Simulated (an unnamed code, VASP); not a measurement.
# KNaNb2O6 in two plane-wave programs

Wanted: the spread between two codes on one cell, functional and k mesh. The cell is generated by rule, not measured, and may not be a known phase. The cell is taken from a series of runs on this material, whose earlier steps may have relaxed, scaled, displaced or heated it; both programs get it as it stands.

Method: plane waves, with VASP 6.6.1 beside it; HSE06, in the unnamed code.

The structure was built from a prototype and need not be the compound's stable phase.

### 1. The starting structure

Symmetry: P4mm, No. 99, tetragonal system. The conventional cell has a = 3.947 Å, b = 3.947 Å, c = 8.077 Å, α = 90.00°, β = 90.00°, γ = 90.00°. Nearest to K lie 12 O at 2.76 to 2.95 Å. Nearest to O lie 2 Nb at 1.86 to 2.22 Å and 4 K at 2.79 Å. O has 2 Nb at 1.98 Å and 2 K at 2.76 Å and 2 Na at 2.98 Å nearest. Nearest to O lie 2 Nb at 1.85 to 2.14 Å and 4 Na at 2.80 Å. Nearest to O lie 2 Nb at 1.98 Å and 2 Na at 2.63 Å and 2 K at 2.95 Å. Nb has 6 O at 1.85 to 2.22 Å nearest. It derives from KNbO3. Farther neighbours and most contacts between anions are not listed.

As a file:

```
K O Nb Na
1.0
     3.94653    0.00000    0.00000
     0.00000    3.94653    0.00000
     0.00000    0.00000    8.07724
K O Nb Na
1 6 2 1
Direct
  0.00000 0.00000 0.13437
  0.50000 0.50000 0.11778
  0.50000 0.00000 0.37268
  0.00000 0.50000 0.37268
  0.50000 0.50000 0.62175
  0.50000 0.00000 0.86355
  0.00000 0.50000 0.86355
  0.50000 0.50000 0.39281
  0.50000 0.50000 0.88699
  0.00000 0.00000 0.64896
```

### 2. VASP: single point, HSE06

A single point takes one fixed geometry, so differences don't come from the geometry; what else differs is listed under the comparison.

Lines of VASP's logs that name or quote its potential files are left out.

The run reads the wave functions of an earlier VASP run, which isn't shown here.

Input file INCAR:

```
SYSTEM = KNaNb2O6
PREC = Accurate
ENCUT = 520
EDIFF = 1E-06
NELM = 100
ISMEAR = 0
SIGMA = 0.01
LREAL = .FALSE.
ALGO = Normal
LHFCALC = .TRUE.
AEXX = 0.25
GGA = PE
HFSCREEN = 0.208
LASPH = .TRUE.
NBANDS = 49
PRECFOCK = Fast
LORBIT = 11
LWAVE = .FALSE.
LCHARG = .FALSE.
KPAR = 4
NCORE = 2
ISIF = 2
```

Input file POSCAR:

```
KNaNb2O6
1.0
    3.9465278992      0.0000000000      0.0000000000
    0.0000000000      3.9465278992      0.0000000000
    0.0000000000      0.0000000000      8.0772385426
K O Nb Na
1 6 2 1
Direct
    0.0000000000      0.0000000000      0.1343693409
    0.5000000000      0.5000000000      0.1177811127
    0.5000000000      0.0000000000      0.3726767920
    0.0000000000      0.5000000000      0.3726767920
    0.5000000000      0.5000000000      0.6217491801
    0.5000000000      0.0000000000      0.8635530323
    0.0000000000      0.5000000000      0.8635530323
    0.5000000000      0.5000000000      0.3928120186
    0.5000000000      0.5000000000      0.8869898569
    0.0000000000      0.0000000000      0.6489619330
```

Input file KPOINTS:

```
Automatic mesh
0
Gamma
4 4 2
0 0 0
```

Potentials, in the order of the species: K_sv, O, Nb_sv and Na_pv (PBE family, release 64).

Started as:

```
$ mpirun -np 8 vasp_std
```

Numbers of over 12 decimals in the logs are rounded to 6 here.

The log of the run:

```text
[banner, memory and clock lines left out]
running    8 mpi-ranks, on    1 nodes
 distrk:  each k-point on    2 cores,    4 groups
 distr:  one band on    2 cores,    1 groups

 POSCAR found type information on POSCAR K O NbNa
 POSCAR found :  4 types and      10 ions
 LDA part: xc-table for (Slater+PW92), standard interpolation
 found WAVECAR, reading the header
 POSCAR, INCAR and KPOINTS ok, starting setup
 FFT: planning ... GRIDC
 FFT: planning ... GRID_SOFT
 FFT: planning ... GRID
 reading WAVECAR
 the WAVECAR file was read successfully
 initial charge from wavefunction
 entering main loop
       N       E                     dE             d eps       ncg     rms          rms(c)
DAV:   1    -0.945778541440E+02   -0.94578E+02   -0.20657E+00  1589   0.112E+01    0.352E+00
DAV:   2    -0.944414853356E+02    0.13637E+00   -0.35048E-01  1542   0.474E+00    0.160E+00
DAV:   3    -0.944417153032E+02   -0.22997E-03   -0.81980E-02  1687   0.178E+00    0.941E-01
DAV:   4    -0.944377692058E+02    0.39461E-02   -0.18060E-02  1510   0.769E-01    0.501E-01
DAV:   5    -0.944378526903E+02   -0.83484E-04   -0.53309E-03  1591   0.344E-01    0.301E-01
DAV:   6    -0.944377577842E+02    0.94906E-04   -0.32684E-04  1872   0.115E-01    0.172E-01
DAV:   7    -0.944377354327E+02    0.22351E-04   -0.11646E-04  1656   0.574E-02    0.102E-01
DAV:   8    -0.944377301685E+02    0.52642E-05   -0.17689E-05  1790   0.318E-02    0.618E-02
DAV:   9    -0.944377293849E+02    0.78366E-06   -0.78215E-06  1584   0.192E-02
   1 F= -.94437729E+02 E0= -.94437729E+02  d E =-.174456E-77
```

OUTCAR, selected parts (step 2):

```text
ion  position               nearest neighbor table
   1  0.000  0.000  0.134-   3 2.76   4 2.76   4 2.76   3 2.76   2 2.79   2 2.79   2 2.79   2 2.79

  LATTYP: Found a simple tetragonal cell.
 ALAT       =     3.9465278992
 C/A-ratio  =     2.0466695660

 Subroutine GETGRP returns: Found  8 space group operations
 (whereof  8 operations were pure point group operations)

The static configuration has the point symmetry C_4v.

 Found     12 irreducible k-points:

   k-points           NKPTS =     12   k-points in BZ     NKDIM =     32   number of bands    NBANDS=     49

   dimension x,y,z NGX =    30 NGY =   30 NGZ =   60
   dimension x,y,z NGXF=    60 NGYF=   60 NGZF=  120

   ENCUT  =  520.0 eV  38.22 Ry    6.18 a.u.   7.34  7.34 15.02*2*pi/ulx,y,z

   NELECT =      78.0000    total number of electrons

 k-points in reciprocal lattice and weights: Automatic mesh
   0.00000000  0.00000000  0.00000000       0.031
   0.25000000  0.00000000  0.00000000       0.125
   0.50000000  0.00000000  0.00000000       0.062
   0.25000000  0.25000000  0.00000000       0.125
   0.50000000  0.25000000  0.00000000       0.125
   0.50000000  0.50000000  0.00000000       0.031
   0.00000000  0.00000000  0.50000000       0.031
   0.25000000  0.00000000  0.50000000       0.125
   0.50000000  0.00000000  0.50000000       0.062
   0.25000000  0.25000000  0.50000000       0.125
   0.50000000  0.25000000  0.50000000       0.125
   0.50000000  0.50000000  0.50000000       0.031

  exchange ACFDT corr.  =         0.00000000  see jH, gK, PRB 81, 115126

 average (electrostatic) potential at core
       1 -26.3621       2 -64.1953       3 -64.0502       4 -64.0502       5 -64.3263
       6 -64.1479       7 -64.1479       8 -80.7202       9 -80.7698      10 -38.0402

 E-fermi :   2.5658

 k-point     1 :       0.0000    0.0000    0.0000
  band No.  band energies     occupation
    ...
     35       1.1959      2.00000
     36       1.3567      2.00000
     37       1.3567      2.00000
     38       1.5231      2.00000
     39       1.5231      2.00000
     40       5.3158      0.00000
     41       5.4565      0.00000
     42       6.0457      0.00000
     43       6.0457      0.00000
     44       8.2758      0.00000
    ...

 k-point     2 :       0.2500    0.0000    0.0000
  band No.  band energies     occupation
    ...
     35       0.8398      2.00000
     36       0.9053      2.00000
     37       1.0082      2.00000
     38       1.1798      2.00000
     39       1.6470      2.00000
     40       6.0766      0.00000
     41       6.8193      0.00000
     42       6.9361      0.00000
     43       6.9422      0.00000
     44       8.2969      0.00000
    ...

 k-point     3 :       0.5000    0.0000    0.0000
  band No.  band energies     occupation
    ...
     35       0.6803      2.00000
     36       0.7740      2.00000
     37       0.8331      2.00000
     38       1.1361      2.00000
     39       2.1725      2.00000
     40       6.1341      0.00000
     41       8.1530      0.00000
     42       8.2796      0.00000
     43       8.2970      0.00000
     44       8.3153      0.00000
    ...

  Total       -0.9957918     -0.9957918     -1.1164678      0.0000000      0.0000000      0.0000000
  in kB      -12.6819453    -12.6819453    -14.2188184      0.0000000      0.0000000      0.0000000
  external PRESSURE =     -13.1942363 kB  Pullay stress =       0.0000000 kB

  energy-cutoff  :      520.00
  volume of cell :      125.80
      direct lattice vectors                 reciprocal lattice vectors
     3.946527899  0.000000000  0.000000000     0.253387288  0.000000000  0.000000000
     0.000000000  3.946527899  0.000000000     0.000000000  0.253387288  0.000000000
     0.000000000  0.000000000  8.077238543     0.000000000  0.000000000  0.123804688

 POSITION                                       TOTAL-FORCE (eV/Angst)
 -----------------------------------------------------------------------------------
      0.00000      0.00000      1.08533         0.000000      0.000000     -0.030235
      1.97326      1.97326      0.95135         0.000000     -0.000000     -0.435257
      1.97326      0.00000      3.01020         0.000000      0.000000      0.067697
      0.00000      1.97326      3.01020         0.000000     -0.000000      0.067697
      1.97326      1.97326      5.02202         0.000000      0.000000     -0.418272
      1.97326      0.00000      6.97512         0.000000      0.000000      0.008119
      0.00000      1.97326      6.97512         0.000000      0.000000      0.008119
      1.97326      1.97326      3.17284         0.000000      0.000000      0.424003
      1.97326      1.97326      7.16443         0.000000     -0.000000      0.296416
      0.00000      0.00000      5.24182         0.000000     -0.000000      0.011714
 -----------------------------------------------------------------------------------
    total drift:                                0.000004      0.000002      0.016206

  FREE ENERGIE OF THE ION-ELECTRON SYSTEM (eV)
  ---------------------------------------------------
  free  energy   TOTEN  =       -94.4377293849 eV

  energy  without entropy=      -94.4377293849  energy(sigma->0) =      -94.43772938

 total charge
# of ion       s       p       d       tot
------------------------------------------
    1        1.962   5.649   0.038   7.650
    2        1.575   3.520   0.000   5.095
    3        1.572   3.537   0.000   5.109
    4        1.572   3.537   0.000   5.109
    5        1.577   3.529   0.000   5.105
    6        1.571   3.540   0.000   5.111
    7        1.571   3.540   0.000   5.111
    8        2.210   6.157   1.946  10.314
    9        2.210   6.161   1.941  10.312
   10        0.028   5.977   0.000   6.005
--------------------------------------------------
tot         15.847  45.149   3.926  64.921

[... 3 further parts left out ...]
```

The run ends at a pressure of -1.32 GPa, with forces up to 0.44 eV/Å.

[end of part 1 of 2]

[Lines on the potential files, build, host, timing and source positions are cut from VASP's logs without a mark.]

[Logs are printed without paths, hosts, clocks, repeated set-up lines and the standing remarks that a program may print on its own settings, such as how far it seeks lower states.]

[Hosts, paths, dates, database ids (printed as entryN), source tags and the programs' standing remarks are cut or masked in the printed files.]

[VASP runs that did not converge can be left out without a line of their own.]
